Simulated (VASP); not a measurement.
Input of a VASP 6.6.1 run:

File INCAR:

```
SYSTEM = NiF2
ALGO = Normal
EDIFF = 1E-7
ENCUT = 520
GGA = PE
ISIF = 2
ISMEAR = 0
ISPIN = 2
LASPH = .TRUE.
LCHARG = .TRUE.
LELF = .TRUE.
LMAXMIX = 4
LORBIT = 11
LREAL = .FALSE.
LVHAR = .TRUE.
LWAVE = .FALSE.
MAGMOM = 1 -1 0 0 0 0
NBANDS = 37
NELM = 120
PREC = Accurate
SIGMA = 0.05
```

KPOINTS

```
k-points
0
G
  7 7 5
  0 0 0
```

File POSCAR:

```
NiF2
1.0
    2.5410737800      1.5592638800      3.5869783100
    2.5410737800     -1.5592638800      3.5869783100
    5.0871559200      0.0000000000      0.0000000000
Ni F
2 4
Direct
    0.0000000000      0.0000000000      0.0000000000
    0.5000000000      0.5000000000      0.5000000000
    0.1444500000      0.1444500000      0.5434500000
    0.6444500000      0.6444500000      0.0434500000
    0.3555500000      0.3555500000      0.9565500000
    0.8555500000      0.8555500000      0.4565500000
```

Potentials or basis: VASP PAW PBE potentials, release 64 (Ni, F).

The run is started by

```console
$ cat potpaw_PBE.64/Ni/POTCAR potpaw_PBE.64/F/POTCAR > POTCAR
$ mpirun -np 1 vasp_std > vasp.out
```

**Question.** Estimate the band gap on the k mesh.

**Answer.** 1.30 eV.

**Question.** What does it give for the net moment?

**Answer.** 0.00 μB per cell.

**Question.** Predict the largest force.

**Answer.** 1.851 eV/Å.

Stress tensor (GPa, compression positive):
```
22.45  0.00 -9.37
 0.00 10.91  0.00
-9.37  0.00 18.30
```

Caveat: so large a pressure means that the cell lies far from this level's equilibrium, or that cutoff or potentials fall short; an odd mesh through Γ misses points on the zone boundary, where band edges often lie; forces of over 1 eV/Å show positions far from the minimum, so gaps and moduli don't describe the material at rest.

The PBE single point behind this (6 atoms in its input) took 4.1 min of wall time on one MPI rank of Intel Xeon Platinum 8488C (Sapphire Rapids). The host was shared with other jobs.
